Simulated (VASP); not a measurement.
Input:

```
TiS2
1.0
    1.73910    -3.01221     0.00000
    1.73910     3.01221     0.00000
    0.00000     0.00000     5.81400
Ti S
1 2
Direct
  0.00000   0.00000   0.00000
  0.33333   0.66667   0.25000
  0.66667   0.33333   0.75000
```

The numbers are results of PBE GGA, VASP's PBE PAW potentials (set 64) (plane waves; VASP), not measurements. Settings: 450 eV cut-off, 9×9×5 Γ-centred mesh, first-order Methfessel-Paxton smearing of 0.10 eV, potentials Ti_sv S.

Q: Give the stress tensor in GPa (positive for a compressed cell).

A: 
```
-5.12   0.00   0.00
 0.00  -5.12   0.00
 0.00   0.00  -4.17
```
The pressure is its mean diagonal, -4.80 GPa.

The compound is TiS2 in the 1T layered structure. The cell was not relaxed at this level. The run is one of a series of settings (ENCUT = 450 against the base run), some of them coarse on purpose.
